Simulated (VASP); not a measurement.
# YbAg (Pm-3m) in VASP: single point with r2SCAN

Aim: the single point of YbAg with r2SCAN.

Program: VASP 6.6.1. These are calculated values, not measurements. Logs are shortened: lines on timing, memory, paths and dates and some standing lists are left out, and cuts for length are marked.

**1. The cell of the first run**

Symmetry: Pm-3m, No. 221, cubic system. Conventional cell: a = 3.568 Å, b = 3.568 Å, c = 3.568 Å, α = 90.00°, β = 90.00°, γ = 90.00°. Within 4.1 Å of Ag (site symmetry m-3m) lie 8 Yb at 3.09 Å and 6 Ag at 3.57 Å. Yb (site symmetry m-3m) has 8 Ag at 3.09 Å and 6 Yb at 3.57 Å within 4.1 Å.

**2. Single point, r2SCAN**

File POSCAR:

```
YbAg
1.0
    3.5677790000      0.0000000000      0.0000000000
    0.0000000000      3.5677790000      0.0000000000
    0.0000000000      0.0000000000      3.5677790000
Ag Yb
1 1
Direct
    0.0000000000      0.0000000000      0.0000000000
    0.5000000000      0.5000000000      0.5000000000
```

File INCAR.step1:

```
PREC     = Accurate       # precision mode
ENCUT    = 800            # plane-wave cutoff, eV
ISMEAR   = -1             # smearing method
SIGMA    = 0.1            # smearing width, eV
LREAL    = False          # projectors in reciprocal space
LASPH    = True           # aspherical terms in the spheres
NELM     = 200            # most SCF steps
NBANDS   = 24             # bands
GGA      = PE             # functional
ALGO     = Normal         # electronic algorithm
EDIFF    = 1E-5           # SCF threshold, eV
LWAVE    = True           # write WAVECAR
LCHARG   = False          # write CHGCAR
GGA_COMPAT= False        
LMAXMIX  = 6              # l up to which the mixer works
```

File INCAR.step2:

```
PREC     = Accurate       # precision mode
ENCUT    = 800            # plane-wave cutoff, eV
EDIFF    = 1E-6           # SCF threshold, eV
ISMEAR   = -1             # smearing method
SIGMA    = 0.1            # smearing width, eV
LREAL    = False          # projectors in reciprocal space
LASPH    = True           # aspherical terms in the spheres
NELM     = 200            # most SCF steps
ALGO     = Normal         # electronic algorithm
ISIF     = 2              # what is computed and relaxed
LWAVE    = False          # write WAVECAR
LCHARG   = True           # write CHGCAR
METAGGA  = R2SCAN         # meta-GGA
LMIXTAU  = True         
LELF     = True           # ELF
LVHAR    = True         
NBANDS   = 24             # bands
ISTART   = 1            
GGA_COMPAT= False        
LMAXMIX  = 6              # l up to which the mixer works
```

File KPOINTS:

```
Automatic mesh
0
Gamma
  7 7 7
```

Potentials or basis: VASP PAW PBE potentials, release 64 (Ag, Yb).

Command:

```console
$ cat potpaw_PBE.64/Ag/POTCAR potpaw_PBE.64/Yb/POTCAR > POTCAR
$ cp INCAR.step1 INCAR
$ mpirun -np 1 vasp_std > vasp.out
$ cp INCAR.step2 INCAR
$ mpirun -np 1 vasp_std > vasp.out
```

OUTCAR:

```text
PREC = Accurate
   ENCUT = 800
   EDIFF = 1E-6
   ISMEAR = -1
   LREAL = False
   LASPH = True
   NELM = 200
   ISIF = 2
   METAGGA = R2SCAN
   ISTART = 1

 ion  position               nearest neighbor table
   1  0.000  0.000  0.000-   2 3.09   2 3.09   2 3.09   2 3.09   2 3.09   2 3.09   2 3.09   2 3.09

   2  0.500  0.500  0.500-   1 3.09   1 3.09   1 3.09   1 3.09   1 3.09   1 3.09   1 3.09   1 3.09

  LATTYP: Found a simple cubic cell.
 ALAT       =     3.5677790000

  Lattice vectors:

 A1 = (   3.5677790000,   0.0000000000,   0.0000000000)
 A2 = (   0.0000000000,   3.5677790000,   0.0000000000)
 A3 = (   0.0000000000,   0.0000000000,   3.5677790000)

Analysis of symmetry for initial positions (statically):
=====================================================================
 Subroutine PRICEL returns:
 Original cell was already a primitive cell.

 Routine SETGRP: Setting up the symmetry group for a
 simple cubic supercell.

 Subroutine GETGRP returns: Found 48 space group operations
 (whereof 48 operations were pure point group operations)
 out of a pool of 48 trial point group operations.

The static configuration has the point symmetry O_h .

Analysis of symmetry for dynamics (positions and initial velocities):
=====================================================================
 Subroutine PRICEL returns:
 Original cell was already a primitive cell.

 Routine SETGRP: Setting up the symmetry group for a
 simple cubic supercell.

 Subroutine GETGRP returns: Found 48 space group operations
 (whereof 48 operations were pure point group operations)
 out of a pool of 48 trial point group operations.

The dynamic configuration has the point symmetry O_h .

 Subroutine INISYM returns: Found 48 space group operations
 (whereof 48 operations are pure point group operations),
 and found     1 'primitive' translations

----------------------------------------------------------------------------------------

                                     Primitive cell

  volume of cell :      45.4144

  direct lattice vectors                    reciprocal lattice vectors
     3.567779000  0.000000000  0.000000000     0.280286419  0.000000000  0.000000000
     0.000000000  3.567779000  0.000000000     0.000000000  0.280286419  0.000000000
     0.000000000  0.000000000  3.567779000     0.000000000  0.000000000  0.280286419

  length of vectors
     3.567779000  3.567779000  3.567779000     0.280286419  0.280286419  0.280286419

  position of ions in fractional coordinates (direct lattice)
     0.000000000  0.000000000  0.000000000
     0.500000000  0.500000000  0.500000000

  ion indices of the primitive-cell ions
   primitive index   ion index
                 1           1
                 2           2

----------------------------------------------------------------------------------------

 KPOINTS: Automatic mesh

Automatic generation of k-mesh.
 Grid dimensions read from file:
 generate k-points for:    7    7    7

 Generating k-lattice:

  Cartesian coordinates                     Fractional coordinates (reciprocal lattice)
     0.040040917  0.000000000  0.000000000     0.142857143  0.000000000  0.000000000
     0.000000000  0.040040917  0.000000000     0.000000000  0.142857143  0.000000000
     0.000000000  0.000000000  0.040040917     0.000000000  0.000000000  0.142857143

  Length of vectors
     0.040040917  0.040040917  0.040040917

  Shift w.r.t. Gamma in fractional coordinates (k-lattice)
     0.000000000  0.000000000  0.000000000

 Subroutine IBZKPT returns following result:
 ===========================================

 Found     20 irreducible k-points:

 Following reciprocal coordinates:
            Coordinates               Weight
  0.000000  0.000000  0.000000      1.000000
  0.142857  0.000000  0.000000      6.000000
  0.285714  0.000000  0.000000      6.000000
  0.428571  0.000000  0.000000      6.000000
  0.142857  0.142857  0.000000     12.000000
  0.285714  0.142857  0.000000     24.000000
[... 12 lines left out ...]
  0.428571  0.428571  0.285714     24.000000
  0.428571  0.428571  0.428571      8.000000
   k-points           NKPTS =     20   k-points in BZ     NKDIM =     20   number of bands    NBANDS=     24
   number of dos      NEDOS =    301   number of ions     NIONS =      2
   total plane-waves  NPLWV =  46656
   dimension x,y,z NGX =    36 NGY =   36 NGZ =   36
   dimension x,y,z NGXF=    72 NGYF=   72 NGZF=   72
   ions per type =               1   1
   NGX,Y,Z   is equivalent  to a cutoff of  16.77, 16.77, 16.77 a.u.
   NGXF,Y,Z  is equivalent  to a cutoff of  33.55, 33.55, 33.55 a.u.
 SYSTEM =  unknown system
   PREC   = accura    normal or accurate (medium, high low for compatibility)
   ISTART =      1    job   : 0-new  1-cont  2-samecut
   ICHARG =      0    charge: 1-file 2-atom 10-const
   ISPIN  =      1    spin polarized calculation?
   LNONCOLLINEAR =      F non collinear calculations
   LSORBIT =      F    spin-orbit coupling
   LASPH  =      T    aspherical Exc in radial PAW
   ENCUT  =  800.0 eV  58.80 Ry    7.67 a.u.   8.23  8.23  8.23*2*pi/ulx,y,z
   NELM   =    200;   NELMIN=  2; NELMDL=  0     # of ELM steps
   EDIFF  = 0.1E-05   stopping-criterion for ELM
   LREAL  =      F    real-space projection
   EDIFFG = 0.1E-04   stopping-criterion for IOM
   NSW    =      0    number of steps for IOM
   IBRION =     -1    ionic relax: 0-MD 1-quasi-New 2-CG
   NFREE  =      0    steps in history (QN), initial steepest desc. (CG)
   ISIF   =      2    stress and relaxation
   ISYM   =      2    0-nonsym 1-usesym 2-fastsym
   POTIM  = 0.5000    time-step for ionic-motion
   TEBEG  =    0.0;   TEEND  =   0.0 temperature during run
   PSTRESS=    0.0 pullay stress
   NELECT =      35.0000    total number of electrons
   NUPDOWN=      -1.0000    fix difference up-down
   EMIN   =  10.00;   EMAX   =-10.00  energy-range for DOS
   EFERMI =   0.00;   METHOD = LEGACY
   ISMEAR =    -1;   SIGMA  =   0.10  broadening in eV -4-tet -1-fermi 0-gaus
   EFERMI_NEDOS =   21; number of points for ismear=-14 and -15
   IALGO  =     38    algorithm
   IMIX   =      4    mixing-type and parameters
     AMIX     =   0.40;   BMIX     =  1.00
     AMIX_MAG =   1.60;   BMIX_MAG =  1.00
  volume/ion in A,a.u.               =      22.71       153.24
  Fermi-wavevector in a.u.,A,eV,Ry     =   1.500950  2.836384 30.651899  2.252851
  Thomas-Fermi vector in A             =   2.612384
   LORBIT       =      0    0 simple, 1 ext, 2 COOP (PROOUT), +10 PAW based schemes
   METAGGA = R2SCAN    functional components
   LHFCALC =     F    Hartree Fock is set to
   AEXX    =    0.0000 exact exchange contribution
   IVDW    =     0    specifies the selected vdW correction
   LEPSILON=     F    determine dielectric tensor
   LRPA    =     F    only Hartree local field effects (RPA)
 non-spin polarized calculation
  energy-cutoff  :      800.00
  volume of cell :       45.41
 maximum number of plane-waves:      2348
 NGX is ok and might be reduce to    36
   NGX = 17   NGY = 17   NGZ = 17

 number of electron      34.9999997 magnetization

 Free energy of the ion-electron system (eV)
  ---------------------------------------------------
  ext. energy  EPLUGINS =         0.00000000
  ---------------------------------------------------
  free energy    TOTEN  =       -57.65194409 eV

  energy without entropy =      -57.54373172  energy(sigma->0) =      -57.59783791

 E-fermi :   4.7674     XC(G=0): -11.9737

 val. band max:        4.7221195999   @ k =   0.4286   0.4286   0.2857
 cond. band min:       4.9809673177   @ k =   0.4286   0.4286   0.1429
 fundamental gap:      0.2588477178
 Fermi energy:         4.7674286094

 k-point     1 :       0.0000    0.0000    0.0000
  band No.  band energies     occupation
      1     -48.5285      2.00000
      2     -20.1300      2.00000
      3     -20.1300      2.00000
      4     -20.1300      2.00000
      5      -2.1584      2.00000
      6      -1.1302      2.00000
[... 16 lines left out ...]
     23      11.3725      0.00000
     24      11.3725      0.00000

 k-point     2 :       0.1429    0.0000    0.0000
  band No.  band energies     occupation
      1     -48.5267      2.00000
      2     -20.1835      2.00000
      3     -20.1261      2.00000
      4     -20.1261      2.00000
      5      -1.8202      2.00000
      6      -1.0878      2.00000
[... 16 lines left out ...]
     23      11.3139      0.00000
     24      13.2535      0.00000

 k-point     3 :       0.2857    0.0000    0.0000
  band No.  band energies     occupation
      1     -48.5225      2.00000
      2     -20.3015      2.00000
      3     -20.1174      2.00000
      4     -20.1174      2.00000
      5      -1.0328      2.00000
      6      -0.9894      2.00000
[... 16 lines left out ...]
     23      11.1989      0.00000
     24      15.2853      0.00000

 k-point     4 :       0.4286    0.0000    0.0000
  band No.  band energies     occupation
      1     -48.5192      2.00000
      2     -20.3939      2.00000
      3     -20.1105      2.00000
      4     -20.1105      2.00000
      5      -0.9073      2.00000
      6      -0.7004      2.00000
[... 16 lines left out ...]
     23      12.0356      0.00000
     24      15.6611      0.00000

 k-point     5 :       0.1429    0.1429    0.0000
  band No.  band energies     occupation
      1     -48.5248      2.00000
      2     -20.1830      2.00000
      3     -20.1744      2.00000
      4     -20.1220      2.00000
      5      -1.5188      2.00000
      6      -1.0097      2.00000
[... 16 lines left out ...]
     23      11.5154      0.00000
     24      12.7856      0.00000

 k-point     6 :       0.2857    0.1429    0.0000
  band No.  band energies     occupation
      1     -48.5207      2.00000
      2     -20.2948      2.00000
      3     -20.1676      2.00000
      4     -20.1128      2.00000
      5      -0.9934      2.00000
      6      -0.8496      2.00000
[... 16 lines left out ...]
     23      11.3388      0.00000
     24      13.9128      0.00000
[... 271 lines left out ...]
 k-point    17 :       0.2857    0.2857    0.2857
  band No.  band energies     occupation
      1     -48.5109      2.00000
      2     -20.2659      2.00000
      3     -20.2578      2.00000
      4     -20.2578      2.00000
      5      -0.7949      2.00000
      6      -0.5863      2.00000
[... 16 lines left out ...]
     23      12.9858      0.00000
     24      14.6007      0.00000

 k-point    18 :       0.4286    0.2857    0.2857
  band No.  band energies     occupation
      1     -48.5077      2.00000
      2     -20.3461      2.00000
      3     -20.2507      2.00000
      4     -20.2495      2.00000
      5      -0.8800      2.00000
      6      -0.6386      2.00000
[... 16 lines left out ...]
     23      12.0319      0.00000
     24      13.1790      0.00000

 k-point    19 :       0.4286    0.4286    0.2857
  band No.  band energies     occupation
      1     -48.5045      2.00000
      2     -20.3352      2.00000
      3     -20.3342      2.00000
      4     -20.2409      2.00000
      5      -0.8906      2.00000
      6      -0.6752      2.00000
[... 16 lines left out ...]
     23      10.8301      0.00000
     24      13.2251      0.00000

 k-point    20 :       0.4286    0.4286    0.4286
  band No.  band energies     occupation
      1     -48.5013      2.00000
      2     -20.3258      2.00000
      3     -20.3254      2.00000
      4     -20.3254      2.00000
      5      -0.7772      2.00000
      6      -0.7125      2.00000
[... 16 lines left out ...]
     23      10.8445      0.00000
     24      13.7022      0.00000

------------------------ aborting loop because EDIFF is reached ----------------------------------------

  FORCE on cell =-STRESS in cart. coord.  units (eV):
  Direction    XX          YY          ZZ          XY          YZ          ZX
  --------------------------------------------------------------------------------------
  -------------------------------------------------------------------------------------
  Total        0.6081870      0.6081870      0.6081870      0.0000000      0.0000000     -0.0000000
  in kB       21.4562533     21.4562533     21.4562533      0.0000000      0.0000000     -0.0000000
  external PRESSURE =      21.4562533 kB  Pullay stress =       0.0000000 kB

 VOLUME and BASIS-vectors are now :
 -----------------------------------------------------------------------------
  energy-cutoff  :      800.00
  volume of cell :       45.41
      direct lattice vectors                 reciprocal lattice vectors
     3.567779000  0.000000000  0.000000000     0.280286419  0.000000000  0.000000000
     0.000000000  3.567779000  0.000000000     0.000000000  0.280286419  0.000000000
     0.000000000  0.000000000  3.567779000     0.000000000  0.000000000  0.280286419

 POSITION                                       TOTAL-FORCE (eV/Angst)
 -----------------------------------------------------------------------------------
      0.00000      0.00000      0.00000         0.000000      0.000000      0.000000
      1.78389      1.78389      1.78389         0.000000      0.000000      0.000000
 -----------------------------------------------------------------------------------
    total drift:                                0.000000      0.000000      0.000000

  FREE ENERGIE OF THE ION-ELECTRON SYSTEM (eV)
  ---------------------------------------------------
  free  energy   TOTEN  =       -57.6519440936 eV

  energy  without entropy=      -57.5437317210  energy(sigma->0) =      -57.59783791
```

Run time: 4.1 min. Hardware: 1 thread of Intel Xeon (Emerald Rapids), shared host; peak memory 0.26 GiB.

What came out:

```yaml
Free_energy: -57.6519 eV
Pressure: 2.1 GPa
Band_gap_on_the_k_mesh: zero (an odd number of electrons rules out a gap without spin polarisation)
```

Levels at points of the mesh, in eV from the Fermi level:
```csv
k point,band 15,band 16,band 17,band 18,band 19,band 20
"(0.00, 0.00, 0.00)",-0.48,-0.48,-0.48,1.94,1.94,6.60
```

Caveat: the PAW data sets were made with another functional, which shifts forces and pressure a little; spin-orbit coupling is left out, which moves the levels of the heavy elements. Spin polarisation is off, so any magnetic state and its effect on volume and gap are missing.

The gap in the log of VASP goes by the Fermi energy; the results here count the filled bands.